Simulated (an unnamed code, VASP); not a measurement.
# LaBi (CsCl type (invented)): VASP beside the unnamed code, part 2 of 2

One calculation is typed for both programs; each brings its own data sets. How far apart do they land? The cell is generated by rule, not measured, and may not be a known phase. The cell is taken from a series of runs on this material, whose earlier steps may have relaxed, scaled, displaced or heated it; both programs get it as it stands.

VASP 6.6.1 and the unnamed code.

So far: Starting point; the unnamed code: relaxation of cell and atoms, PBEsol; VASP: relaxation of cell and atoms, PBEsol.

**3. VASP: relaxation of cell and atoms, PBEsol (continued)**

Level of this step: VASP Kohn-Sham DFT of a periodic cell, PBEsol, VASP PAW PBE potentials, recommended; plane waves and PAW (La, Bi_d); invented cell (VASP).

Numbers of over 12 decimals in the logs are rounded to 6 here.

Parts of OUTCAR (step 3):

```text
 ion  position               nearest neighbor table
   1  0.000  0.000  0.000-   2 3.50   2 3.50   2 3.50   2 3.50   2 3.50   2 3.50   2 3.50   2 3.50

   2  0.500  0.500  0.500-   1 3.50   1 3.50   1 3.50   1 3.50   1 3.50   1 3.50   1 3.50   1 3.50

----------------------------------------------------------------------------------------

  volume of cell :      65.8125

  direct lattice vectors                    reciprocal lattice vectors
     4.037410000  0.000000000  0.000000000     0.247683540  0.000000000  0.000000000
     0.000000000  4.037410000  0.000000000     0.000000000  0.247683540  0.000000000
     0.000000000  0.000000000  4.037410000     0.000000000  0.000000000  0.247683540

 Following reciprocal coordinates:
            Coordinates               Weight
  0.000000  0.000000  0.000000      1.000000
  0.100000  0.000000  0.000000      6.000000
  0.200000  0.000000  0.000000      6.000000
  0.300000  0.000000  0.000000      6.000000
  0.400000  0.000000  0.000000      6.000000
  0.500000  0.000000  0.000000      3.000000
  0.100000  0.100000  0.000000     12.000000
  0.200000  0.100000  0.000000     24.000000
  0.300000  0.100000  0.000000     24.000000
  0.400000  0.100000  0.000000     24.000000
  0.500000  0.100000  0.000000     12.000000
  0.200000  0.200000  0.000000     12.000000
  0.300000  0.200000  0.000000     24.000000
  0.400000  0.200000  0.000000     24.000000
  0.500000  0.200000  0.000000     12.000000
  0.300000  0.300000  0.000000     12.000000
  0.400000  0.300000  0.000000     24.000000
  0.500000  0.300000  0.000000     12.000000
  0.400000  0.400000  0.000000     12.000000
  0.500000  0.400000  0.000000     12.000000
  0.500000  0.500000  0.000000      3.000000
  0.100000  0.100000  0.100000      8.000000
  0.200000  0.100000  0.100000     24.000000
  0.300000  0.100000  0.100000     24.000000
 [... further k-points ...]
   k-points           NKPTS =     56   k-points in BZ     NKDIM =     56   number of bands    NBANDS=     17
[...]
3     -13.4100      2.00000
      4     -13.4021      2.00000
      5     -13.4014      2.00000
      6     -13.3783      2.00000
      7      -8.3676      2.00000
      8      -8.1425      2.00000
      9      -7.9328      2.00000
     10      -1.8614      2.00000
     11       5.5574      2.00000
     12       7.0519      2.00000
     13       8.2698      1.99115
     14       8.7507      0.00003
     15       9.9247      0.00000
     16      10.0970      0.00000
     17      10.2996      0.00000

 k-point    14 :       0.4000    0.2000    0.0000
  band No.  band energies     occupation
      1     -24.4244      2.00000
      2     -13.4178      2.00000
      3     -13.4144      2.00000
      4     -13.4013      2.00000
      5     -13.4004      2.00000
      6     -13.3682      2.00000
      7      -8.5005      2.00000
      8      -8.1148      2.00000
      9      -7.9173      2.00000
     10      -1.6659      2.00000
     11       5.0061      2.00000
     12       7.1071      2.00000
     13       8.1601      1.99997
     14       8.7176      0.00020
     15      10.1325      0.00000
     16      10.1508      0.00000
     17      10.3202      0.00000

 k-point    15 :       0.5000    0.2000    0.0000
  band No.  band energies     occupation
      1     -24.4210      2.00000
      2     -13.4190      2.00000
      3     -13.4161      2.00000
      4     -13.4010      2.00000
      5     -13.4001      2.00000
      6     -13.3643      2.00000
      7      -8.5502      2.00000
      8      -8.1037      2.00000
      9      -7.9113      2.00000
     10      -1.5882      2.00000
     11       4.8009      2.00000
     12       7.1229      2.00000
     13       8.1132      2.00000
     14       8.6911      0.00083
     15      10.1877      0.00000
     16      10.1951      0.00000
     17      10.3113      0.00000

 k-point    16 :       0.3000    0.3000    0.0000
  band No.  band energies     occupation
      1     -24.4227      2.00000
      2     -13.4165      2.00000
      3     -13.4093      2.00000
      4     -13.4059      2.00000
      5     -13.3966      2.00000
      6     -13.3689      2.00000
      7      -8.3460      2.00000
      8      -8.2856      2.00000
      9      -7.9195      2.00000
     10      -1.7571      2.00000
     11       5.6225      2.00000
     12       6.7004      2.00000
     13       8.4072      1.50034
     14       8.9345      0.00000
     15      10.0179      0.00000
     16      10.0304      0.00000
     17      10.2899      0.00000

 [... further k-points ...]

------------------------ aborting loop because EDIFF is reached ----------------------------------------

  FORCE on cell =-STRESS in cart. coord.  units (eV):
  Direction    XX          YY          ZZ          XY          YZ          ZX
  --------------------------------------------------------------------------------------
  augment    88.46743    88.46743    88.46743     0.00000    -0.00000     0.00000
  -------------------------------------------------------------------------------------
  Total        0.0050813      0.0050813      0.0050813      0.0000000      0.0000000     -0.0000000
  in kB        0.1289870      0.1289870      0.1289870      0.0000000      0.0000000     -0.0000000
  external PRESSURE =       0.1289870 kB  Pullay stress =       0.0000000 kB

 VOLUME and BASIS-vectors are now :
 -----------------------------------------------------------------------------
  energy-cutoff  :      600.00
  volume of cell :       63.12
      direct lattice vectors                 reciprocal lattice vectors
     3.981509031 -0.000000000  0.000000000     0.251161053  0.000000000  0.000000000
    -0.000000000  3.981509031 -0.000000000     0.000000000  0.251161053 -0.000000000
    -0.000000000  0.000000000  3.981509031     0.000000000  0.000000000  0.251161053

 POSITION                                       TOTAL-FORCE (eV/Angst)
 -----------------------------------------------------------------------------------
      0.00000      0.00000      0.00000         0.000000     -0.000000      0.000000
      1.99075      1.99075      1.99075        -0.000000      0.000000      0.000000
 -----------------------------------------------------------------------------------
    total drift:                                0.000000      0.000000     -0.000000

  FREE ENERGIE OF THE ION-ELECTRON SYSTEM (eV)
  ---------------------------------------------------
  free  energy   TOTEN  =       -11.3692301987 eV

  energy  without entropy=      -11.3556241569  energy(sigma->0) =      -11.36242718

 reached required accuracy - stopping structural energy minimisation

[... 8 further parts left out ...]
```

**4. Comparison**

Known differences besides the potentials themselves: the cutoff is 420 eV in the unnamed code and 600 eV in VASP; the unnamed code makes its cores anew for this functional, VASP keeps those of its PBE data sets; the unnamed code adds a Pulay correction to the stress that steers its cell, VASP none. Total energies have different zeros and are not compared.

Both answers:

| quantity | unnamed code | VASP | difference |
| --- | --- | --- | --- |
| volume (Å³) | 63.21 | 63.12 | +0.14 % |
| edge a after relaxation, in the typed setting (Å) | 3.983 | 3.982 | +0.05 % |

**5. Summary of results**

```
difference in volume (relaxation of cell and atoms, PBEsol) : 0.14 %
```

In words: The difference in volume is 0.14 % (relaxation of cell and atoms, PBEsol), within the 1.2 % picked in this series as the mark of a large difference, as far as the stopping tolerances let one tell. Such differences can come from data sets, numerical settings and the points named under the comparisons, not from the functional's error against experiment.

What the underlying runs cost (cell relaxation, PBEsol, LaBi, 2 atoms, k-mesh 10×10×10), on shared hosts:

| program | cutoff | hardware | wall time |
| --- | --- | --- | --- |
| VASP | 600 eV | 1 MPI rank of an x86-64 processor (model not recorded) | not given |
| unnamed code | 420 eV | 2 threads of Arm Neoverse V1 | 10 s |

[Lines on the potential files, build, host, timing and source positions are cut from VASP's logs without a mark.]

[Logs are printed without paths, hosts, clocks, repeated set-up lines and the standing remarks that a program may print on its own settings, such as how far it seeks lower states.]

[Hosts, paths, dates, database ids (printed as entryN), source tags and the programs' standing remarks are cut or masked in the printed files.]

[VASP runs that did not converge can be left out without a line of their own.]
